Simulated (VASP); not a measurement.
# RbSiH2 (P1) in VASP: single point with PBEsol

Aim: the single point of RbSiH2 with PBEsol.

Program: VASP 6.6.1. These are calculated values, not measurements. Logs are shortened: lines on timing, memory, paths and dates and some standing lists are left out, and cuts for length are marked.

## 1. The crystal as given

The typed cell holds 16 atoms: a = 7.274 Å, b = 4.329 Å, c = 9.224 Å, α = 90.07°, β = 90.11°, γ = 90.02°.

The cell was built by a generator and needn't be a form met in nature.

## 2. Single point, PBEsol

File INCAR:

```
PREC = Accurate
ENCUT = 520
EDIFF = 1E-6
ISMEAR = 0
SIGMA = 0.0203
LREAL = Auto
LASPH = T
NELM = 100
ALGO = Fast
ISIF = 2
LWAVE = F
LCHARG = F
GGA = PS
NBANDS = 44
```

File KPOINTS:

```
Automatic mesh
0
Gamma
  3 4 2
  0 0.5 0.5
```

File POSCAR:

```
RbSiH2
1.0
    7.2741918700     -0.0011672600     -0.0068221200
   -0.0007017500      4.3286230400     -0.0027691200
   -0.0087369800     -0.0058950900      9.2238867200
Rb Si H
4 4 8
Direct
    0.3863690000      0.2617950000      0.1674960000
    0.1055510000      0.7304700000      0.6735480000
    0.8901300000      0.2478510000      0.3245630000
    0.6112390000      0.7627150000      0.8331050000
    0.4389470000      0.2577200000      0.5260240000
    0.0564150000      0.7542060000      0.0332580000
    0.9309950000      0.2474220000      0.9585660000
    0.5693950000      0.7516300000      0.4749990000
    0.2078480000      0.2467180000      0.4883940000
    0.2816940000      0.7622390000      0.9833460000
    0.7089760000      0.2247020000      0.0228830000
    0.7812660000      0.7515630000      0.5209720000
    0.1160660000      0.7535380000      0.2012050000
    0.4017620000      0.2395770000      0.6945450000
    0.6012260000      0.7551000000      0.2955030000
    0.9087430000      0.2473900000      0.7806680000
```

Potentials or basis: VASP PAW PBE potentials, release 64 (Rb_sv, Si, H).

Run with:

```bash
$ cat potpaw_PBE.64/Rb_sv/POTCAR potpaw_PBE.64/Si/POTCAR potpaw_PBE.64/H/POTCAR > POTCAR
$ mpirun -np 1 vasp_std > vasp.out
```

OUTCAR:

```text
PREC = Accurate
   ENCUT = 520
   EDIFF = 1E-6
   ISMEAR = 0
   LREAL = Auto
   LASPH = T
   NELM = 100
   ISIF = 2
   GGA = PS

 ion  position               nearest neighbor table
   1  0.386  0.262  0.167-  11 2.71  10 2.85  10 2.86  15 2.89  13 2.91  15 2.94  13 2.97   9 3.24
                             5 3.33   6 3.44   6 3.48   8 3.78   7 3.83   8 3.83   3 3.89   3 3.94
   2  0.106  0.730  0.674-  16 2.72  12 2.75   9 2.80  16 2.83   9 2.91  14 3.03  14 3.09  10 3.13
                             6 3.34   5 3.45   7 3.59   5 3.60   7 3.68   8 3.84   4 3.89   4 3.96
   3  0.890  0.248  0.325-   9 2.76  12 2.92  13 2.93  12 2.94  13 2.97  15 3.01  15 3.05  11 3.08
                             7 3.39   8 3.46   8 3.48   6 3.64   6 3.68   5 3.77   1 3.89   1 3.94
   4  0.611  0.763  0.833-  11 2.75  10 2.77  14 2.87  11 3.00  14 3.01  16 3.05  12 3.14  16 3.15
                             8 3.32   7 3.34   7 3.42   6 3.72   5 3.77   5 3.79   2 3.89   2 3.96
   5  0.439  0.258  0.526-  14 1.58   9 1.72   8 2.39   8 2.43   1 3.33   2 3.45   2 3.60   4 3.77
                             3 3.77   4 3.79   3 4.40
   6  0.056  0.754  0.033-  13 1.61  10 1.70   7 2.42   7 2.47   2 3.34   1 3.44   1 3.48   3 3.64
                             3 3.68   4 3.72   4 4.44
   7  0.931  0.247  0.959-  16 1.65  11 1.72   6 2.42   6 2.47   4 3.34   3 3.39   4 3.42   2 3.59
                             2 3.68   1 3.83   1 4.41
   8  0.569  0.752  0.475-  12 1.60  15 1.67   5 2.39   5 2.43   4 3.32   3 3.46   3 3.48   1 3.78
                             1 3.83   2 3.84   2 4.31
   9  0.208  0.247  0.488-   5 1.72   3 2.76   2 2.80   2 2.91   1 3.24
  10  0.282  0.762  0.983-   6 1.70   4 2.77   1 2.85   1 2.86   2 3.13
  11  0.709  0.225  0.023-   7 1.72   1 2.71   4 2.75   4 3.00   3 3.08
  12  0.781  0.752  0.521-   8 1.60   2 2.75   3 2.92   3 2.94   4 3.14
  13  0.116  0.754  0.201-   6 1.61   1 2.91   3 2.93   3 2.97   1 2.97
  14  0.402  0.240  0.695-   5 1.58   4 2.87   4 3.01   2 3.03   2 3.09
  15  0.601  0.755  0.296-   8 1.67   1 2.89   1 2.94   3 3.01   3 3.05
  16  0.909  0.247  0.781-   7 1.65   2 2.72   2 2.83   4 3.05   4 3.15

  LATTYP: Found a triclinic cell.
 ALAT       =    10.1840598885
 B/A-ratio  =     0.4250391327
 C/A-ratio  =     0.7142726224
 COS(alpha) =     0.0003219843
 COS(beta)  =     0.0018440997
 COS(gamma) =     0.4238810087

  Lattice vectors:

 A1 = (  -0.0094387300,   4.3227279500,   9.2211176000)
 A2 = (  -0.0007017500,   4.3286230400,  -0.0027691200)
 A3 = (  -7.2741918700,   0.0011672600,   0.0068221200)

Analysis of symmetry for initial positions (statically):
=====================================================================
 Subroutine PRICEL returns:
 Original cell was already a primitive cell.

 Routine SETGRP: Setting up the symmetry group for a
 triclinic supercell.

 Subroutine GETGRP returns: Found  1 space group operations
 (whereof  1 operations were pure point group operations)
 out of a pool of  2 trial point group operations.

The static configuration has the point symmetry C_1 .

Analysis of symmetry for dynamics (positions and initial velocities):
=====================================================================
 Subroutine PRICEL returns:
 Original cell was already a primitive cell.

 Routine SETGRP: Setting up the symmetry group for a
 triclinic supercell.

 Subroutine GETGRP returns: Found  1 space group operations
 (whereof  1 operations were pure point group operations)
 out of a pool of  2 trial point group operations.

The dynamic configuration has the point symmetry C_1 .

 Subroutine INISYM returns: Found  1 space group operations
 (whereof  1 operations are pure point group operations),
 and found     1 'primitive' translations

----------------------------------------------------------------------------------------

                                     Primitive cell

  volume of cell :     290.4343

  direct lattice vectors                    reciprocal lattice vectors
     7.274191870 -0.001167260 -0.006822120     0.137472441  0.000022370  0.000130230
    -0.000701750  4.328623040 -0.002769120     0.000037209  0.231020448  0.000147683
    -0.008736980 -0.005895090  9.223886720     0.000101688  0.000069372  0.108414308

  length of vectors
     7.274195163  4.328623983  9.223892742     0.137472505  0.231020498  0.108414378

  position of ions in fractional coordinates (direct lattice)
     0.386369000  0.261795000  0.167496000
     0.105551000  0.730470000  0.673548000
     0.890130000  0.247851000  0.324563000
     0.611239000  0.762715000  0.833105000
     0.438947000  0.257720000  0.526024000
     0.056415000  0.754206000  0.033258000
[... 8 lines left out ...]
     0.601226000  0.755100000  0.295503000
     0.908743000  0.247390000  0.780668000

  ion indices of the primitive-cell ions
   primitive index   ion index
                 1           1
                 2           2
                 3           3
                 4           4
                 5           5
                 6           6
[... 8 lines left out ...]
                15          15
                16          16

----------------------------------------------------------------------------------------

 KPOINTS: Automatic mesh

Automatic generation of k-mesh.
 Grid dimensions read from file:
 generate k-points for:    3    4    2

 Generating k-lattice:

  Cartesian coordinates                     Fractional coordinates (reciprocal lattice)
     0.045824147  0.000007457  0.000043410     0.333333333  0.000000000  0.000000000
     0.000009302  0.057755112  0.000036921     0.000000000  0.250000000  0.000000000
     0.000050844  0.000034686  0.054207154     0.000000000  0.000000000  0.500000000

  Length of vectors
     0.045824168  0.057755125  0.054207189

  Shift w.r.t. Gamma in fractional coordinates (k-lattice)
     0.000000000  0.500000000  0.500000000

 Subroutine IBZKPT returns following result:
 ===========================================

 Found     12 irreducible k-points:

 Following reciprocal coordinates:
            Coordinates               Weight
  0.000000  0.125000  0.250000      2.000000
  0.333333  0.125000  0.250000      2.000000
 -0.333333  0.125000  0.250000      2.000000
  0.000000  0.375000  0.250000      2.000000
  0.333333  0.375000  0.250000      2.000000
 -0.333333  0.375000  0.250000      2.000000
  0.000000 -0.375000  0.250000      2.000000
  0.333333 -0.375000  0.250000      2.000000
 -0.333333 -0.375000  0.250000      2.000000
  0.000000 -0.125000  0.250000      2.000000
  0.333333 -0.125000  0.250000      2.000000
 -0.333333 -0.125000  0.250000      2.000000
   k-points           NKPTS =     12   k-points in BZ     NKDIM =     12   number of bands    NBANDS=     44
   number of dos      NEDOS =    301   number of ions     NIONS =     16
   total plane-waves  NPLWV = 120960
   dimension x,y,z NGX =    54 NGY =   32 NGZ =   70
   dimension x,y,z NGXF=   108 NGYF=   64 NGZF=  140
   ions per type =               4   4   8
   NGX,Y,Z   is equivalent  to a cutoff of  12.34, 12.29, 12.62 a.u.
   NGXF,Y,Z  is equivalent  to a cutoff of  24.68, 24.58, 25.23 a.u.
 SYSTEM =  unknown system
   PREC   = accura    normal or accurate (medium, high low for compatibility)
   ISTART =      0    job   : 0-new  1-cont  2-samecut
   ICHARG =      2    charge: 1-file 2-atom 10-const
   ISPIN  =      1    spin polarized calculation?
   LNONCOLLINEAR =      F non collinear calculations
   LSORBIT =      F    spin-orbit coupling
   LASPH  =      T    aspherical Exc in radial PAW
   ENCUT  =  520.0 eV  38.22 Ry    6.18 a.u.  13.53  8.05 17.15*2*pi/ulx,y,z
   NELM   =    100;   NELMIN=  2; NELMDL= -5     # of ELM steps
   EDIFF  = 0.1E-05   stopping-criterion for ELM
   LREAL  =      T    real-space projection
   EDIFFG = 0.1E-04   stopping-criterion for IOM
   NSW    =      0    number of steps for IOM
   IBRION =     -1    ionic relax: 0-MD 1-quasi-New 2-CG
   NFREE  =      0    steps in history (QN), initial steepest desc. (CG)
   ISIF   =      2    stress and relaxation
   ISYM   =      2    0-nonsym 1-usesym 2-fastsym
   POTIM  = 0.5000    time-step for ionic-motion
   TEBEG  =    0.0;   TEEND  =   0.0 temperature during run
   PSTRESS=    0.0 pullay stress
   NELECT =      60.0000    total number of electrons
   NUPDOWN=      -1.0000    fix difference up-down
   EMIN   =  10.00;   EMAX   =-10.00  energy-range for DOS
   EFERMI =   0.00;   METHOD = LEGACY
   ISMEAR =     0;   SIGMA  =   0.02  broadening in eV -4-tet -1-fermi 0-gaus
   EFERMI_NEDOS =   21; number of points for ismear=-14 and -15
   IALGO  =     68    algorithm
   IMIX   =      4    mixing-type and parameters
     AMIX     =   0.40;   BMIX     =  1.00
     AMIX_MAG =   1.60;   BMIX_MAG =  1.00
  volume/ion in A,a.u.               =      18.15       122.50
  Fermi-wavevector in a.u.,A,eV,Ry     =   0.967778  1.828836 12.743150  0.936595
  Thomas-Fermi vector in A             =   2.097693
   LORBIT       =      0    0 simple, 1 ext, 2 COOP (PROOUT), +10 PAW based schemes
   GGA     = PS    functional components
   LHFCALC =     F    Hartree Fock is set to
   AEXX    =    0.0000 exact exchange contribution
   IVDW    =     0    specifies the selected vdW correction
   LEPSILON=     F    determine dielectric tensor
   LRPA    =     F    only Hartree local field effects (RPA)
 non-spin polarized calculation
 RMM-DIIS sequential band-by-band and
 Gauss-broadening in eV      SIGMA  =   0.02
  energy-cutoff  :      520.00
  volume of cell :      290.43
 maximum number of plane-waves:      7843
 NGX is ok and might be reduce to    54
   NGX = 27   NGY = 17   NGZ = 35

 number of electron      60.0000001 magnetization

 Free energy of the ion-electron system (eV)
  ---------------------------------------------------
  ext. energy  EPLUGINS =         0.00000000
  ---------------------------------------------------
  free energy    TOTEN  =       -51.65575339 eV

  energy without entropy =      -51.65282283  energy(sigma->0) =      -51.65428811

 E-fermi :   3.4177     XC(G=0):  -8.3497

 val. band max:        3.3875039705   @ k =   0.3333   0.1250   0.2500
 cond. band min:       3.4201210817   @ k =  -0.3333   0.1250   0.2500
 fundamental gap:      0.0326171112
 Fermi energy:         3.4177062482

 k-point     1 :       0.0000    0.1250    0.2500
  band No.  band energies     occupation
      1     -25.2703      2.00000
      2     -25.2283      2.00000
      3     -25.1848      2.00000
      4     -25.1493      2.00000
      5      -9.8551      2.00000
      6      -9.8094      2.00000
[... 34 lines left out ...]
     41       5.9528      0.00000
     42       6.2152      0.00000

 k-point     2 :       0.3333    0.1250    0.2500
  band No.  band energies     occupation
      1     -25.2680      2.00000
      2     -25.2215      2.00000
      3     -25.1919      2.00000
      4     -25.1516      2.00000
      5      -9.8836      2.00000
      6      -9.7407      2.00000
[... 34 lines left out ...]
     41       6.2659      0.00000
     42       6.3441      0.00000

 k-point     3 :      -0.3333    0.1250    0.2500
  band No.  band energies     occupation
      1     -25.2680      2.00000
      2     -25.2217      2.00000
      3     -25.1917      2.00000
      4     -25.1516      2.00000
      5      -9.8777      2.00000
      6      -9.7842      2.00000
[... 356 lines left out ...]
      3     -25.1919      2.00000
      4     -25.1516      2.00000
      5      -9.8875      2.00000
      6      -9.7406      2.00000
[... 34 lines left out ...]
     41       6.2659      0.00000
     42       6.3763      0.00000

 k-point    12 :      -0.3333   -0.1250    0.2500
  band No.  band energies     occupation
      1     -25.2680      2.00000
      2     -25.2217      2.00000
      3     -25.1917      2.00000
      4     -25.1516      2.00000
      5      -9.8805      2.00000
      6      -9.7829      2.00000
[... 34 lines left out ...]
     41       6.2215      0.00000
     42       6.3687      0.00000
 [bands above 42 left out]

------------------------ aborting loop because EDIFF is reached ----------------------------------------

  FORCE on cell =-STRESS in cart. coord.  units (eV):
  Direction    XX          YY          ZZ          XY          YZ          ZX
  --------------------------------------------------------------------------------------
  -------------------------------------------------------------------------------------
  Total       -6.9582646     10.6752016     -3.2023465     -0.3145670      0.4440569      0.5026079
  in kB      -38.3851829     58.8896217    -17.6657063     -1.7353053      2.4496345      2.7726305
  external PRESSURE =       0.9462442 kB  Pullay stress =       0.0000000 kB

 VOLUME and BASIS-vectors are now :
 -----------------------------------------------------------------------------
  energy-cutoff  :      520.00
  volume of cell :      290.43
      direct lattice vectors                 reciprocal lattice vectors
     7.274191870 -0.001167260 -0.006822120     0.137472441  0.000022370  0.000130230
    -0.000701750  4.328623040 -0.002769120     0.000037209  0.231020448  0.000147683
    -0.008736980 -0.005895090  9.223886720     0.000101688  0.000069372  0.108414308

 POSITION                                       TOTAL-FORCE (eV/Angst)
 -----------------------------------------------------------------------------------
      2.80888      1.13177      1.54160        -0.086052     -0.009384      0.264135
      0.76140      3.15784      6.20999         0.264068      0.120471      0.116221
      6.47197      1.06990      2.98697        -0.160666      0.013440     -0.160808
      4.43846      3.29588      7.67818         0.037350     -0.132128     -0.188393
      3.18821      1.11196      4.84828         0.210419     -0.293022     -0.580067
      0.40955      3.26441      0.30429        -0.457812     -0.075942     -0.796923
[... 8 lines left out ...]
      4.37032      3.26610      2.71949        -0.073322     -0.028453      0.898648
      6.60338      1.06520      7.19391        -0.235659     -0.038229      0.646880
 -----------------------------------------------------------------------------------
    total drift:                               -0.001203     -0.000109     -0.000549

  FREE ENERGIE OF THE ION-ELECTRON SYSTEM (eV)
  ---------------------------------------------------
  free  energy   TOTEN  =       -51.6557533868 eV

  energy  without entropy=      -51.6528228315  energy(sigma->0) =      -51.65428811
```

Wall time 8.6 min (1 thread of AMD EPYC 7R43 (Zen 3), shared host); peak memory 0.36 GiB.

Results:

- Free energy: -51.6558 eV
- Pressure: 0.1 GPa
- Largest force: 1.420 eV/Å
- Band gap on the k mesh: none (metal or under the smearing width)

Forces on the atoms (eV/Å):
```
Rb  -0.086 -0.009  0.264
Rb   0.264  0.120  0.116
Rb  -0.161  0.013 -0.161
Rb   0.037 -0.132 -0.188
Si   0.210 -0.293 -0.580
Si  -0.458 -0.076 -0.797
Si   0.662  0.041  0.934
Si  -0.786  0.148 -0.060
H    1.020  0.014  0.123
H   -1.150 -0.043  0.160
H    1.268  0.163 -0.618
H   -0.482  0.002 -0.202
H   -0.103 -0.009 -0.264
H    0.074  0.127 -0.274
H   -0.073 -0.028  0.899
H   -0.236 -0.038  0.647
```

Levels at points of the mesh, in eV from the Fermi level:
| k point | band 27 | band 28 | band 29 | band 30 | band 31 | band 32 | band 33 | band 34 |
| --- | --- | --- | --- | --- | --- | --- | --- | --- |
| (0.00, 0.12, 0.25) | -4.20 | -4.11 | -0.36 | -0.27 | 0.02 | 0.33 | 0.52 | 0.74 |

Caveat: the k mesh is coarse (spacing up to 0.36 Å⁻¹), so the values aren't converged; the PAW data sets were made with another functional, which shifts forces and pressure a little.
